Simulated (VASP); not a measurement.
```xyz
2
Lattice="0.0000 2.8886 2.8886 2.8886 0.0000 2.8886 2.8886 2.8886 0.0000" Properties=species:S:1:pos:R:3 pbc="T T T"
Eu     0.0000     0.0000     0.0000
S      2.8886     2.8886     2.8886
```

Calculation: PBEsol GGA, VASP's PBE PAW potentials (set 64) (plane waves; VASP). Settings: 480 eV cut-off, 8×8×8 Γ-centred mesh, Gaussian smearing of 0.050 eV, potentials Eu_2 S.

The 4f electrons are frozen in the core of the lanthanide potential, so 4f levels, which can set the real gap, and their magnetism are missing.

Each relaxation starts from this cell; other phases were not tried.

**Question.** The cell is relaxed at 20 GPa. What happens?

**Answer.** The volume per atom goes from 24.10 to 19.74 Å³ (-18.1 %), and the cell becomes a = b = c = 5.4052 Å, α = β = γ = 90.00°, space group Fm-3m. The gap on the mesh goes from 1.73 to 0.95 eV.

**Question.** The cell is relaxed at 30 GPa. What happens?

**Answer.** The volume per atom goes from 24.10 to 18.54 Å³ (-23.1 %), and the cell becomes a = b = c = 5.2933 Å, α = β = γ = 90.00°, space group Fm-3m. The gap on the mesh goes from 1.73 to 0.64 eV.

Failed runs are left out, and for metals the shear rows, which the mesh's noise covers.

The compound is EuS in the rock salt structure.
